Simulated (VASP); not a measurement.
All values below come from LDA (Ceperley-Alder, Perdew-Zunger), VASP's LDA PAW potentials (set 64) (plane waves; VASP).

Input for VASP

**INCAR**
```
SYSTEM = SiC
PREC = Accurate
ENCUT = 520
EDIFF = 1E-8
NELM = 100
ALGO = Normal
LREAL = .FALSE.
LASPH = .TRUE.
ISMEAR = 0
SIGMA = 0.01
LWAVE = .FALSE.
LCHARG = .FALSE.
LEPSILON = .TRUE.
```

### KPOINTS
```
Automatic mesh
0
Gamma
10 10 10
0 0 0
```

**POSCAR**
```
SiC
1
    0.0000000000     2.1657860688     2.1657860688
    2.1657860688     0.0000000000     2.1657860688
    2.1657860688     2.1657860688     0.0000000000
Si C
1 1
Direct
  0.0000000000   0.0000000000   0.0000000000
  0.2500000000   0.2500000000   0.2500000000
```

POTCAR, in this order: Si C (LDA.64 set). Program: vasp_std.

Output of the run:

### OUTCAR
```
 ion  position               nearest neighbor table
   1  0.000  0.000  0.000-   2 1.88   2 1.88   2 1.88   2 1.88
   2  0.250  0.250  0.250-   1 1.88   1 1.88   1 1.88   1 1.88
  LATTYP: Found a face centered cubic cell.
 ALAT       =     4.3315721376
 Subroutine PRICEL returns:
 Original cell was already a primitive cell.
 Subroutine GETGRP returns: Found 24 space group operations
The static configuration has the point symmetry T_d .
The dynamic configuration has the point symmetry T_d .
 Subroutine INISYM returns: Found 24 space group operations
 Subroutine IBZKPT returns following result:
 Found     47 irreducible k-points:

 Following reciprocal coordinates:
            Coordinates               Weight
  0.000000  0.000000  0.000000      1.000000
  0.100000  0.000000  0.000000      8.000000
  0.200000  0.000000  0.000000      8.000000
  0.300000  0.000000  0.000000      8.000000
  0.400000  0.000000  0.000000      8.000000
  0.500000  0.000000  0.000000      4.000000
  0.100000  0.100000  0.000000      6.000000
  0.200000  0.100000  0.000000     24.000000
  0.300000  0.100000  0.000000     24.000000
...
```

**OUTCAR**
```


 HEAD OF MICROSCOPIC STATIC DIELECTRIC TENSOR (INDEPENDENT PARTICLE, excluding Hartree and local field effects)
 ------------------------------------------------------
           7.299516    -0.000000    -0.000000
          -0.000000     7.299516    -0.000000
           0.000000    -0.000000     7.299516
 ------------------------------------------------------

 MACROSCOPIC STATIC DIELECTRIC TENSOR (including local field effects in DFT)
 ------------------------------------------------------
           6.975282    -0.000000    -0.000000
           0.000000     6.975282    -0.000000
          -0.000000     0.000000     6.975282
 ------------------------------------------------------

 PIEZOELECTRIC TENSOR (including local field effects)  for field in x, y, z        (e  Angst)
          XX          YY          ZZ          XY          YZ          ZX
  --------------------------------------------------------------------------------
  x     0.00000    -0.00000    -0.00000     0.00000    -1.24950     0.00000
  y     0.00000     0.00000     0.00000     0.00000     0.00000    -1.24950
  z    -0.00000    -0.00000     0.00000    -1.24950     0.00000     0.00000

 PIEZOELECTRIC TENSOR (including local field effects)  for field in x, y, z        (C/m^2)
          XX          YY          ZZ          XY          YZ          ZX
  --------------------------------------------------------------------------------
  x     0.00000    -0.00000    -0.00000     0.00000    -0.98530     0.00000
  y     0.00000     0.00000     0.00000     0.00000     0.00000    -0.98530
  z    -0.00000    -0.00000     0.00000    -0.98530     0.00000     0.00000

 BORN EFFECTIVE CHARGES (including local field effects) (in |e|, cummulative output)
 ---------------------------------------------------------------------------------
 ion    1
    1     2.71419     0.00000     0.00000
    2    -0.00000     2.71419     0.00000
    3     0.00000    -0.00000     2.71419
 ion    2
    1    -2.71419    -0.00000     0.00000
    2     0.00000    -2.71419    -0.00000
    3     0.00000     0.00000    -2.71419
```
(Selected blocks of OUTCAR.)

The compound is SiC in the zinc blende structure. It was relaxed first.
